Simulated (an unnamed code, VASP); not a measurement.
# GaS (Ga2S2, 1 layer) in two plane-wave programs, part 2 of 2

One calculation is typed for both programs; each brings its own data sets. How far apart do they land? The structure shown is the end of the unnamed-code relaxation below.

VASP 6.6.1 and the unnamed code.

So far: Set-up; the unnamed code: relaxation, PBE.

### Step 3. VASP: single point, PBE

Level of this step: PBE; plane waves and PAW (S, Ga_d) (VASP).

The same cell, functional, mesh and smearing now go to VASP, with its own data sets.

Lines of VASP's logs that name or quote its potential files are left out.

Contents of INCAR:

```
SYSTEM = GaS
PREC = Accurate
ENCUT = 500
EDIFF = 1E-06
NELM = 120
ISMEAR = -1
SIGMA = 0.05
LREAL = .FALSE.
ALGO = Normal
GGA = PE
NBANDS = 25
LORBIT = 11
LWAVE = .FALSE.
LCHARG = .FALSE.
ISIF = 2
LDIPOL = .TRUE.
IDIPOL = 3
DIPOL = 0.5 0.5 0.5
LVHAR = .TRUE.
LASPH = .TRUE.
GGA_COMPAT = .FALSE.
EFERMI = MIDGAP
NELMDL = -8
```

Contents of POSCAR:

```
GaS
1.0
    3.6286428464      0.0000000000      0.0000000000
   -1.8143214232      3.1424968863      0.0000000000
    0.0000000000      0.0000000000     19.4387516104
S Ga
2 2
Direct
    0.3333333333      0.6666666667      0.3807026452
    0.3333333333      0.6666666667      0.6192972971
    0.0000000000      0.0000000000      0.4364344071
    0.0000000000      0.0000000000      0.5635656506
```

Contents of KPOINTS:

```
Automatic mesh
0
Gamma
12 12 1
0 0 0
```

PAW data sets: S and Ga_d (PBE family, release 64).

On the command line:

```console
> mpirun -np 1 vasp_std
```

Numbers of over 12 decimals in the logs are rounded to 6 here.

The program printed:

```text
[banner, memory and clock lines left out]
running    1 mpi-ranks, on    1 nodes
 distrk:  each k-point on    1 cores,    1 groups
 distr:  one band on    1 cores,    1 groups

 POSCAR found type information on POSCAR S Ga
 POSCAR found :  2 types and       4 ions
 LDA part: xc-table for (Slater+PW92), standard interpolation
 POSCAR, INCAR and KPOINTS ok, starting setup
 FFT: planning ... GRIDC
 FFT: planning ... GRID_SOFT
 FFT: planning ... GRID
 WAVECAR not read
 entering main loop
       N       E                     dE             d eps       ncg     rms          rms(c)
DAV:   1     0.278286322986E+03    0.27829E+03   -0.17291E+04  1007   0.153E+03
DAV:   2     0.198011601650E+02   -0.25849E+03   -0.25097E+03  1120   0.346E+02
DAV:   3    -0.154467036993E+02   -0.35248E+02   -0.34962E+02  1229   0.125E+02
DAV:   4    -0.171364457338E+02   -0.16897E+01   -0.16853E+01  1386   0.285E+01
DAV:   5    -0.171674921359E+02   -0.31046E-01   -0.31022E-01  1380   0.359E+00
DAV:   6    -0.171687683467E+02   -0.12762E-02   -0.12761E-02  1436   0.649E-01
DAV:   7    -0.171687959345E+02   -0.27588E-04   -0.27587E-04  1396   0.986E-02
DAV:   8    -0.171687967570E+02   -0.82245E-06   -0.82240E-06  1308   0.165E-02    0.865E+00
DAV:   9    -0.166926016159E+02    0.47620E+00   -0.11265E+00  1418   0.182E+01    0.589E+00
DAV:  10    -0.166676259091E+02    0.24976E-01   -0.57628E-01  1113   0.443E+00    0.103E+00
DAV:  11    -0.166621438285E+02    0.54821E-02   -0.82803E-02  1192   0.329E+00    0.836E-01
DAV:  12    -0.166625463212E+02   -0.40249E-03   -0.92189E-03  1180   0.946E-01    0.178E-01
DAV:  13    -0.166621929983E+02    0.35332E-03   -0.14706E-03  1248   0.299E-01    0.189E-01
DAV:  14    -0.166621981144E+02   -0.51161E-05   -0.61170E-04  1130   0.148E-01    0.605E-02
[...]
DAV:  18    -0.166623721263E+02   -0.62049E-04   -0.97005E-06   938   0.159E-02    0.663E-03
DAV:  19    -0.166624013103E+02   -0.29184E-04   -0.78173E-06   948   0.210E-02    0.476E-03
DAV:  20    -0.166624216735E+02   -0.20363E-04   -0.12854E-06   908   0.126E-02    0.150E-03
DAV:  21    -0.166624369193E+02   -0.15246E-04   -0.79223E-07   808   0.120E-02    0.207E-03
DAV:  22    -0.166624493877E+02   -0.12468E-04   -0.50311E-07   735   0.334E-03    0.812E-04
DAV:  23    -0.166624543932E+02   -0.50055E-05   -0.17076E-07   807   0.192E-03    0.227E-04
DAV:  24    -0.166624554047E+02   -0.10115E-05   -0.44926E-08   768   0.174E-03    0.202E-04
DAV:  25    -0.166624558443E+02   -0.43966E-06   -0.25765E-08   747   0.855E-04
   1 F= -.16662456E+02 E0= -.16662456E+02  d E =-.185968E-10
```

OUTCAR, selected parts (step 3):

```text
ion  position               nearest neighbor table
   1  0.333  0.667  0.381-   3 2.36   3 2.36   3 2.36
   2  0.333  0.667  0.619-   4 2.36   4 2.36   4 2.36
   3  0.000  0.000  0.436-   1 2.36   1 2.36   1 2.36   4 2.47
   4  0.000  0.000  0.564-   2 2.36   2 2.36   2 2.36   3 2.47

  LATTYP: Found a hexagonal cell.
 ALAT       =     3.6286428464
 C/A-ratio  =     5.3570308331

 Subroutine GETGRP returns: Found 12 space group operations
 (whereof 12 operations were pure point group operations)

The static configuration has the point symmetry D_3h.

 Found     19 irreducible k-points:

   k-points           NKPTS =     19   k-points in BZ     NKDIM =     19   number of bands    NBANDS=     25

   dimension x,y,z NGX =    28 NGY =   28 NGZ =  144
   dimension x,y,z NGXF=    56 NGYF=   56 NGZF=  288

   ENCUT  =  500.0 eV  36.75 Ry    6.06 a.u.   6.62  6.62 35.44*2*pi/ulx,y,z

   NELECT =      38.0000    total number of electrons

 k-points in reciprocal lattice and weights: Automatic mesh
   0.00000000  0.00000000  0.00000000       0.007
   0.08333333  0.00000000  0.00000000       0.042
   0.16666667  0.00000000  0.00000000       0.042
   0.25000000  0.00000000  0.00000000       0.042
   0.33333333  0.00000000  0.00000000       0.042
   0.41666667  0.00000000  0.00000000       0.042
   0.50000000  0.00000000  0.00000000       0.021
   0.08333333  0.08333333  0.00000000       0.042
   0.16666667  0.08333333  0.00000000       0.083
[...]
0.33333333  0.25000000  0.00000000       0.083
   0.33333333  0.33333333  0.00000000       0.014

 dipolmoment           0.000000      0.000000      0.000003 electrons x Angstroem

 average (electrostatic) potential at core
       1 -93.3888       2 -93.3888       3 -72.1451       4 -72.1451

 E-fermi :  -1.3258

 k-point     1 :       0.0000    0.0000    0.0000
  band No.  band energies     occupation
    ...
     15      -3.4334      2.00000
     16      -3.4334      2.00000
     17      -3.3381      2.00000
     18      -3.3381      2.00000
     19      -2.6182      2.00000
     20      -0.1374      0.00000
     21       0.9473      0.00000
     22       2.7517      0.00000
     23       2.7517      0.00000
     24       3.2601      0.00000
    ...

 k-point     2 :       0.0833    0.0000    0.0000
  band No.  band energies     occupation
    ...
     15      -3.9240      2.00000
     16      -3.8011      2.00000
     17      -3.5412      2.00000
     18      -3.4336      2.00000
     19      -2.5502      2.00000
     20       0.2597      0.00000
     21       1.3222      0.00000
     22       2.4193      0.00000
     23       2.8837      0.00000
     24       3.3533      0.00000
    ...

 k-point     3 :       0.1667    0.0000    0.0000
  band No.  band energies     occupation
    ...
     15      -4.8559      2.00000
     16      -4.5588      2.00000
     17      -3.8110      2.00000
     18      -3.6752      2.00000
     19      -2.5197      2.00000
     20       0.8172      0.00000
     21       1.2782      0.00000
     22       2.5883      0.00000
     23       3.1654      0.00000
     24       3.1944      0.00000
    ...

  Total       -0.0176889     -0.0176889      0.0109291      0.0000000      0.0000000      0.0000000
  in kB       -0.1278566     -0.1278566      0.0789964      0.0000000      0.0000000      0.0000000
  external PRESSURE =      -0.0589056 kB  Pullay stress =       0.0000000 kB

  energy-cutoff  :      500.00
  volume of cell :      221.66
      direct lattice vectors                 reciprocal lattice vectors
     3.628642846  0.000000000  0.000000000     0.275585127  0.159109147  0.000000000
    -1.814321423  3.142496886  0.000000000     0.000000000  0.318218295  0.000000000
     0.000000000  0.000000000 19.438751610     0.000000000  0.000000000  0.051443633

 POSITION                                       TOTAL-FORCE (eV/Angst)
 -----------------------------------------------------------------------------------
     -0.00000      2.09500      7.40038        -0.000000     -0.000000     -0.011564
     -0.00000      2.09500     12.03837        -0.000000     -0.000000      0.011564
      0.00000      0.00000      8.48374         0.000000     -0.000000      0.008429
      0.00000      0.00000     10.95501         0.000000      0.000000     -0.008429
 -----------------------------------------------------------------------------------
    total drift:                                0.000001     -0.000001      0.000442

  FREE ENERGIE OF THE ION-ELECTRON SYSTEM (eV)
  ---------------------------------------------------
  free  energy   TOTEN  =       -16.6624558443 eV

  energy  without entropy=      -16.6624558443  energy(sigma->0) =      -16.66245584

 vacuum level on the upper side and lower side of the slab         3.701         3.701

 total charge
# of ion       s       p       d       tot
------------------------------------------
    1        1.347   2.368   0.000   3.715
    2        1.347   2.368   0.000   3.715
    3        0.874   0.742  10.010  11.626
    4        0.874   0.742  10.010  11.626
--------------------------------------------------
tot          4.442   6.220  20.019  30.681

[... 3 further parts left out ...]
```

### Step 4. Side by side

Known differences besides the potentials themselves: the cutoff is 420 eV in the unnamed code and 500 eV in VASP; the unnamed code's pressure holds a Pulay correction, VASP's none. Total energies have different zeros and are not compared.

Both answers:

```csv
quantity,unnamed code,VASP,difference
pressure (GPa),0.00,-0.01,+0.01
gap on the k mesh (eV),2.367,2.377,-0.010
```

The largest component of a force difference here is 10 meV/Å. A gap on the mesh is an upper bound, since the band edges may lie between its points. Where the cell holds vacuum, a pressure given here is an average over it and none of the material.

### Step 5. Summary of results

```json
{
 "difference in gap on the k mesh (single point, PBE)": "-0.010 eV"
}
```

The difference in gap on the k mesh is -0.010 eV (single point, PBE), within the 0.08 eV picked in this series as the mark of a large difference. Such differences can come from data sets, numerical settings and the points named under the comparisons, not from the functional's error against experiment.

[Lines on the potential files, build, host, timing and source positions are cut from VASP's logs without a mark.]

[Logs are printed without paths, hosts, clocks, repeated set-up lines and the standing remarks that a program may print on its own settings, such as how far it seeks lower states.]

[Hosts, paths, dates, database ids (printed as entryN), source tags and the programs' standing remarks are cut or masked in the printed files.]

[VASP runs that did not converge can be left out without a line of their own.]
